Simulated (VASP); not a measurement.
All values below come from rev-vdW-DF2, VASP's PBE PAW potentials (set 64) (plane waves; VASP).

Input for VASP

**INCAR**
```
SYSTEM = Cr
PREC = Accurate; ENCUT = 520; LREAL = .FALSE.
LASPH = .TRUE.
EDIFF = 1E-6; NELM = 100; ALGO = Normal
LMAXMIX = 4
ISMEAR = 1; SIGMA = 0.1
GGA = MK; LUSE_VDW = .TRUE.; AGGAC = 0.0
PARAM1 = 0.1234568; PARAM2 = 0.7114; ZAB_VDW = -1.8867
MAGMOM = 1.5 -1.5
ISPIN = 2
IBRION = 2; NSW = 60; ISIF = 3
EDIFFG = -0.01
LWAVE = .FALSE.; LCHARG = .FALSE.; LORBIT = 10
```

### POSCAR
```
Cr
1
    2.8800000000     0.0000000000     0.0000000000
    0.0000000000     2.8800000000     0.0000000000
    0.0000000000     0.0000000000     2.8800000000
Cr
2
Direct
  0.0000000000   0.0000000000   0.0000000000
  0.5000000000   0.5000000000   0.5000000000
```

File KPOINTS:
```
Automatic mesh
0
Gamma
11 11 11
0 0 0
```

POTCAR, in this order: Cr_pv (PBE.64 set). Program: vasp_std.

Energy and stress use the plane-wave basis of the starting cell.

**Question.** Predict the energy per atom (σ→0), cell moment, volume per atom, band gap (on the k-mesh).

**Answer.** 
```json
{
 "energy per atom (σ→0)": "-6974 meV/atom",
 "cell_moment": "0.00 μB",
 "band gap (on the k-mesh)": "none (metal, semimetal or under 0.01 eV)",
 "volume_per_atom": "11.30 Å³/atom"
}
```

### OSZICAR
```
...
DAV:   1    -0.139624497749E+02   -0.14799E-01   -0.31751E-01  3728   0.846E+00    0.101E+00
DAV:   2    -0.139487960914E+02    0.13654E-01   -0.88809E-02  3792   0.337E+00    0.171E-01
DAV:   3    -0.139485467764E+02    0.24931E-03   -0.67963E-04  3664   0.322E-01    0.102E-01
DAV:   4    -0.139484253317E+02    0.12144E-03   -0.22954E-04  3712   0.190E-01    0.160E-02
DAV:   5    -0.139484216727E+02    0.36590E-05   -0.44267E-05  3824   0.811E-02    0.101E-02
DAV:   6    -0.139484195612E+02    0.21115E-05   -0.53774E-06  3760   0.254E-02    0.279E-03
DAV:   7    -0.139484195571E+02    0.41155E-08   -0.98876E-07  1792   0.128E-02
   4 F= -.13948420E+02 E0= -.13948016E+02  d E =-.332466E-01  mag=    -0.0000
```

This run relaxes bcc Cr from antiferromagnetic starting moments of ±1.5 μB. The site moments collapsed to about 0.001 μB, so the energy and volume are those of a non-magnetic state, not of antiferromagnetic Cr. Symmetry was kept, so distortions that lower it aren't found.
